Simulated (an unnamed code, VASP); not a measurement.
# Cross-check of HfSi between VASP and the unnamed code

Aim: how closely do two programs agree when they are given the same cell, functional and k mesh? The cell is generated by rule, not measured, and may not be a known phase. The cell is taken from a series of runs on this material, whose earlier steps may have relaxed, scaled, displaced or heated it; both programs get it as it stands.

Method: plane waves, with VASP 6.6.1 beside it; LDA, in the unnamed code.

The structure was built from a prototype and need not be the compound's stable phase.

**1. Starting point**

It takes space group Pm-3m (No. 221, cubic). The conventional cell has a = 3.224 Å, b = 3.224 Å, c = 3.224 Å, α = 90.00°, β = 90.00°, γ = 90.00°. Nearest to Hf lie 8 Si at 2.79 Å. Si has 8 Hf at 2.79 Å nearest. Farther neighbours are not listed.

**2. The unnamed code: zone-centre phonons, LDA**

The unnamed code runs on its default PAW (the set named soft_2) files.

Second derivatives magnify differences that forces hide, and they need a tight electronic threshold.

File input.yaml:

```yaml
crystal:
  lattice:
    - [3.2236273898, 0.0, 0.0]
    - [0.0, 3.2236273898, 0.0]
    - [0.0, 0.0, 3.2236273898]
  atoms:
    - { symbol: Hf, position: [0.0, 0.0, 0.0] }
    - { symbol: Si, position: [0.5, 0.5, 0.5] }
kpoints:
  mp_grid: { grid: [12, 12, 12] }
hamiltonian:
  xc: lda
scf:
  occupations: { method: methfessel_paxton, width: 0.15 }
output:
  eigenvalues: true
phonons:
  method: dfpt
  qmesh: [4, 4, 4]
  temperatures: { t_max: 1000, t_step: 50 }
  qpath:
    path:
      - [[0.0, 0.0, 0.0], [0.0, 0.5, 0.0], [0.5, 0.5, 0.0], [0.0, 0.0, 0.0], [0.5, 0.5, 0.5], [0.0, 0.5, 0.0]]
      - [[0.5, 0.5, 0.5], [0.5, 0.5, 0.0]]
    npoints: 10
```

Started as:

```bash
$ dft run input.yaml --threads 4 --pin off --max-ram 7168MiB --backend cpu --events-out ev --progress --plain --runs-dir out
```

Numbers of over 12 decimals in the logs are rounded to 6 here.

Log:

```text
Engine: dft, aarch64-unknown-linux-gnu
Pseudopotentials: kind: paw
Pseudopotential: Hf, paw, valence charge 26, recommended cutoff 420 eV (normal), Hf.paw
Pseudopotential: Si, paw, valence charge 4, recommended cutoff 420 eV (normal), Si.paw
Functional definition: SPW92
  exchange = slater_x
  correlation = pw_c
Crystal: 2 atoms, lattice volume = 33.499 Å³
Basis set: ecut = 420 eV, 691 PW (Γ), exchange–correlation on 48×48×48 points (8 copies of the dense FFT grid, shifted against one another)
Bands: 19, of which v1, the nominal top of the filled ones, is band 15 counted from 1 (14 counted from 0)
Symmetry: 48 space group operations
k-points: 84 of 1728
Non-local potential: Hf, projectors of the file, l = 0: 3, l = 1: 2, l = 2: 2, l = 3: 3
Non-local potential: Si, projectors of the file, l = 0: 2, l = 1: 2, l = 2: 2
PAW form: soft (Blöchl's): semilocal exchange-correlation on the pseudo side does not see the compensation charge
PAW frozen core: Hf, regenerated for the run's functional, and the local potential with it (the file was generated under x = pbe(κ = 0.804, μ = 0.219515), c = pbe(β = 0.066725))
PAW frozen core: Si, regenerated for the run's functional, and the local potential with it (the file was generated under x = pbe(κ = 0.804, μ = 0.219515), c = pbe(β = 0.066725))
PAW one-centre angular grid: Hf, 590 points (default); XC on 64 Gauss nodes
PAW one-centre angular grid: Si, 110 points (default); XC on 64 Gauss nodes
Initial density: superposition of atomic densities (neutral atoms: chi_scale 0, normalization atom), corrected by the library's trained network
Initial wavefunctions: pseudopotential atomic-orbital guess
Functional: x = slater, c = lda
SCF iter   1: F=—  HF=-16086.151880 eV  |F-HF|=—  |Δ(HF+E_count)|=         —  Δρ=7.26e-3  dr2=1.96e-2  ethr=1.77e-3  ⟨swp⟩=4.9  Hψ=6842  notcnv=0
preconditioner: auto → none  [metal: Δε(μ)=0.017 eV  Ē_g=16.641 eV  σ=0.150 eV  W_gap=0.09  n_scr=6 (ndim 8)  ℏωp=33.9 eV  f_vac=0.000  D(μ)=2.90/eV (n_scr^D=32)  sad-step TF]
SCF iter   2: F=—  HF=-16086.148516 eV  |F-HF|=—  |Δ(HF+E_count)|=   3.36e-3  S|Δr|=    0.00e0  Δρ=4.13e-3  dr2=5.47e-3  ethr=6.54e-5  ⟨swp⟩=1.0  Hψ=2303  notcnv=0
SCF iter   3: F=—  HF=-16086.147809 eV  |F-HF|=—  |Δ(HF+E_count)|=   7.07e-4  S|Δr|=    0.00e0  Δρ=1.03e-3  dr2=2.59e-4  ethr=1.82e-5  ⟨swp⟩=2.0  Hψ=2507  notcnv=0  defer=1
SCF iter   4: F=—  HF=-16086.147232 eV  |F-HF|=—  |Δ(HF+E_count)|=   5.77e-4  S|Δr|=    0.00e0  Δρ=2.75e-4  dr2=2.30e-5  ethr=8.64e-7  ⟨swp⟩=2.1  Hψ=2874  notcnv=0  defer=1
SCF iter   5: F=—  HF=-16086.147236 eV  |F-HF|=—  |Δ(HF+E_count)|=   3.99e-6  S|Δr|=    0.00e0  Δρ=7.67e-5  dr2=1.31e-6  ethr=7.66e-8  ⟨swp⟩=2.0  Hψ=2862  notcnv=0  defer=1
SCF iter   6: F=—  HF=-16086.147237 eV  |F-HF|=—  |Δ(HF+E_count)|=   6.51e-7  S|Δr|=    0.00e0  Δρ=2.16e-5  dr2=2.71e-7  ethr=4.38e-9  ⟨swp⟩=2.0  Hψ=2870  notcnv=0  defer=1
SCF iter   7: F=—  HF=-16086.147236 eV  |F-HF|=—  |Δ(HF+E_count)|=   6.76e-8  S|Δr|=    0.00e0  Δρ=9.64e-7  dr2=1.04e-10  ethr=9.05e-10  ⟨swp⟩=2.0  Hψ=1943  notcnv=0  defer=1
SCF iter   8: F=-16086.147236 eV  HF=-16086.147236 eV  |F-HF|=1.27e-11  |Δ(HF+E_count)|=  1.86e-10  S|Δr|=    0.00e0  Δρ=1.96e-7  dr2=6.99e-12  ethr=1.00e-12  ⟨swp⟩=6.3  Hψ=8187  notcnv=0
SCF 1 converged in 8 iterations: F = -16086.147236 eV  dr2 = 6.99e-12
  greatest PAW one-centre occupation: 0.998 electrons in one spin orbital (limit 2), on the Hf atom at site 0 (counted from 0), in its partial waves of l = 3
Initial density: read from a saved state, or passed on in memory by an earlier SCF of this step, an earlier step, the calling program or the single point that the run made first
iter 1 solved again at ethr=3.17e-9 eV; its pass at ethr=3.10e-3 eV (dr2=9.51e-7 eV) is discarded
SCF iter   1: F=—  HF=-16086.147236 eV  |F-HF|=—  |Δ(HF+E_count)|=         —  Δρ=1.95e-7  dr2=5.50e-12  ethr=3.17e-9  ⟨swp⟩=4.0  Hψ=12212  notcnv=0
eigensolver tolerance schedule: the retry pair's looser diagonalisation over-reported the residual by 172865.06 of it (diagonalisation noise at 0.21 of the residual, at the tolerance the schedule requests for it); recorded, not acted on — ethr = c·dr2/N_el stays at c = 1.0e-1
preconditioner: auto → none  [metal: Δε(μ)=0.001 eV  Ē_g=16.579 eV  σ=0.150 eV  W_gap=0.01  n_scr=6 (ndim 8)  ℏωp=33.9 eV  f_vac=0.000  D(μ)=2.78/eV (n_scr^D=26)]
SCF iter   2: F=-16086.147236 eV  HF=-16086.147236 eV  |F-HF|=0.00e0  |Δ(HF+E_count)|=  3.27e-10  S|Δr|=    0.00e0  Δρ=7.02e-8  dr2=1.29e-12  ethr=1.00e-12  ⟨swp⟩=6.2  Hψ=7151  notcnv=0
SCF 2 converged in 2 iterations: F = -16086.147236 eV  dr2 = 1.29e-12
phonons: the bands overlap, so this run is a metal and interpolates without the dipole-dipole term. If the crystal is really an insulator or semiconductor, its LO-TO splitting is missing
NSCF: frozen V_eff on 84 k-points
NSCF: frozen V_eff on 196 k-points
DFPT response loops at q = (0, 0, 0) (fractional): preconditioner auto → Kerker (q_TF=auto, 2.679 Å⁻¹) (partly filled bands, converged f_vac=0.000); β = 1.00, the filter's whole step (`scf.mixing.beta` (0.50) is not read by the response loops under this deck's `scf.mixing.preconditioner`; to damp them name `kerker` or `kerker_dos`, under which they read `scf.mixing.beta`, and type it under 1.00, their step now; both keys bind the ground state too); Broyden in place of MSR1
NSCF: frozen V_eff on 1176 k-points
DFPT response loops at q = (0, 0, 0.25) (fractional): mixed as the last ones told, above
NSCF: frozen V_eff on 686 k-points
DFPT response loops at q = (0, 0, -0.5) (fractional): mixed as the last ones told, above
NSCF: frozen V_eff on 2016 k-points
DFPT response loops at q = (0, 0.25, 0.25) (fractional): mixed as the last ones told, above
NSCF: frozen V_eff on 1176 k-points
DFPT response loops at q = (0, 0.25, -0.5) (fractional): mixed as the last ones told, above
NSCF: frozen V_eff on 686 k-points
DFPT response loops at q = (0, -0.5, -0.5) (fractional): mixed as the last ones told, above
NSCF: frozen V_eff on 1872 k-points
DFPT response loops at q = (0.25, 0.25, 0.25) (fractional): mixed as the last ones told, above
NSCF: frozen V_eff on 2016 k-points
DFPT response loops at q = (0.25, 0.25, -0.5) (fractional): mixed as the last ones told, above
NSCF: frozen V_eff on 1176 k-points
DFPT response loops at q = (0.25, -0.5, -0.5) (fractional): mixed as the last ones told, above
NSCF: frozen V_eff on 392 k-points
DFPT response loops at q = (-0.5, -0.5, -0.5) (fractional): mixed as the last ones told, above
SCF converged after 8 iterations
Stability not checked: this state was not tested for a lower state beside it, because cold or Methfessel-Paxton smearing, or corrected tetrahedra, fill the levels in a way that the test cannot read (fill_not_monotonic; see scf.lower_state_search)
Free energy (F): -16086.147236 eV
Harris-Foulkes:  -16086.147236 eV  (|F-HF|=1.27e-11)
Internal energy: -16086.145729 eV  (E = F + TS)
E sigma→0 (E₀):  -16086.146860 eV
Entropy (-TS):   -0.001507 eV (-0.754 meV/atom)
Fermi energy:    17.568403 eV
--- Per-component energies (eV) ---
  E_band       = 28.114617
  E_kinetic    = 469.905198
  E_local      = -5806.455844  (includes V_loc(G=0)·N_el)
  E_nonlocal   = -1205.686923
  E_hartree    = 2737.999872
  E_xc         = -354.757660
  E_vxc        = -316.842936  (∫ρ·V_xc dr)
  E_paw        = -7171.960733  (= ΣΔE_a)
  E_vpaw       = 1411.195127  (= ΣTr[D̂ρ^β])
  E_aug_tail   = 0.000005  (compensation charges beyond the density's cutoff)
  E_ewald      = -4757.731218
  E_core_change = 2.541573  (= ΣΔE_core)
  E_smearing   = -0.001507  (= −TS)
  E_closure    = -0.000000  (closes the sum)
  Σ components = -16086.147236   (vs F -16086.147236, Δ=0.00e0)
--- Band table (eV; the first three rows and the last of 84) ---
  k-point 0: bands = [... 11 lower, 6.2263, 15.5836, 15.5836, 19.7264, 19.7264, 19.7264, 21.3896, 21.3896]
  k-point 1: bands = [... 11 lower, 6.3519, 15.4722, 15.6520, 19.3348, 19.3348, 19.5211, 21.4295, 21.8168]
  k-point 2: bands = [... 11 lower, 6.7185, 14.9765, 15.8497, 18.6466, 18.6466, 19.4387, 21.5417, 22.6295]
  k-point 83: bands = [... 11 lower, 12.8115, 12.8115, 12.8115, 13.3287, 21.2372, 21.2372, 21.2372, 24.0724]
--- Phonons (Γ-DFPT): 2 representative perturbations + reference (Σ response iterations 6) ---
  ASR residual: 6.023e-5 → 0.000e0 eV/Å²; symmetrization residual: 6.956e-7 eV/Å²
  ASR residual per site (eV/Å²): 6.02e-5 7.19e-6
  Γ frequencies (cm⁻¹): 0.00 0.00 0.00 226.98 226.98 226.98
--- Phonons (arbitrary-q DFPT): 10 irreducible q on the 4×4×4 mesh ---
  q = [0.0000, 0.0000, 0.0000] (star 1, of the zone-centre solve; hermiticity 3.03e-7, symmetrization 3.97e-12): -0.00 0.00 0.00 226.98 226.98 226.98
  q = [0.0000, 0.0000, 0.2500] (star 6, 4 solved perturbations in 1848 linear systems a pass and spin channel, the states on 588 of 1728 k-point pairs; hermiticity 2.22e-7, symmetrization 2.36e-12): -75.62 -75.62 -30.98 221.54 221.54 237.37
  q = [0.0000, 0.0000, -0.5000] (star 3, 4 solved perturbations in 1078 linear systems a pass and spin channel, the states on 343 of 1728 k-point pairs; hermiticity 3.61e-14, symmetrization 5.73e-12): -66.76 -66.76 105.29 200.79 200.79 212.03
  q = [0.0000, 0.2500, 0.2500] (star 12, 4 solved perturbations in 3108 linear systems a pass and spin channel, the states on 1008 of 1728 k-point pairs; hermiticity 2.33e-7, symmetrization 3.00e-13): -104.09 -47.27 82.91 195.79 219.08 249.02
  q = [0.0000, 0.2500, -0.5000] (star 12, 6 solved perturbations on 588 of 1728 k-point pairs; hermiticity 2.06e-7, symmetrization 1.38e-13): -43.40 23.72 46.40 197.64 223.17 228.95
  q = [0.0000, -0.5000, -0.5000] (star 3, 4 solved perturbations in 1078 linear systems a pass and spin channel, the states on 343 of 1728 k-point pairs; hermiticity 5.79e-9, symmetrization 2.55e-12): -98.13 -98.13 37.27 151.22 248.76 248.76
  q = [0.2500, 0.2500, 0.2500] (star 8, 2 solved perturbations on 936 of 1728 k-point pairs; hermiticity 1.59e-7, symmetrization 4.23e-12): -81.76 -81.76 56.62 174.12 219.52 219.52
  q = [0.2500, 0.2500, -0.5000] (star 12, 4 solved perturbations in 3108 linear systems a pass and spin channel, the states on 1008 of 1728 k-point pairs; hermiticity 7.33e-8, symmetrization 4.55e-13): -46.89 -41.85 75.80 189.14 206.60 229.32
  q = [0.2500, -0.5000, -0.5000] (star 6, 4 solved perturbations in 1848 linear systems a pass and spin channel, the states on 588 of 1728 k-point pairs; hermiticity 6.02e-8, symmetrization 8.29e-13): 37.12 37.12 88.38 178.54 216.68 216.68
  q = [-0.5000, -0.5000, -0.5000] (star 1, 2 solved perturbations on 196 of 1728 k-point pairs; hermiticity 2.50e-14, symmetrization 1.13e-11): 92.23 92.23 92.23 124.85 124.85 124.85
  sum rule: each row above includes the acoustic sum rule's correction from the zone centre's row sums; it moved no ω² by more than (0.30 cm⁻¹)²
  mesh force constants: q→R imaginary residual 7.33e-18; ASR residual 6.023e-5 → 0.000e0 eV/Å²; symmetrization residual 4.441e-15 eV/Å²
  interpolated dispersion: 62 rows × 6 modes
  density of states and harmonic sums: on the 20×20×20 q-mesh, interpolated from the force constants of a 4×4×4 supercell (no non-analytic term)
  largest difference from the sums on the solved wave vectors: F 2.47e-3 eV, S 2.90e-6 and C_V 4.30e-7 eV/K
  zero-point energy: 0.044281 eV/cell   skipped modes (ω ≤ 0): 482, of them read as no rigid motion or as one in doubt: 479 (1.698e0 modes/cell left out, lowest -104.76 cm⁻¹)   left out of the sums: 2.83e-1 of the cell's modes: C_V's classical limit lies that fraction below 3 k_B per atom; for a crystal, a wire or a layer, F and S can be off by more, and a phonons.interpolated_qmesh denser along its periods is the remedy for the sampling
```

The job ended after 4.8 min (4 threads of Arm Neoverse V1, shared host; peak memory 1.8 GiB).

[end of part 1 of 2]

[Lines on the potential files, build, host, timing and source positions are cut from VASP's logs without a mark.]

[Logs are printed without paths, hosts, clocks, repeated set-up lines and the standing remarks that a program may print on its own settings, such as how far it seeks lower states.]

[Hosts, paths, dates, database ids (printed as entryN), source tags and the programs' standing remarks are cut or masked in the printed files.]

[VASP runs that did not converge can be left out without a line of their own.]
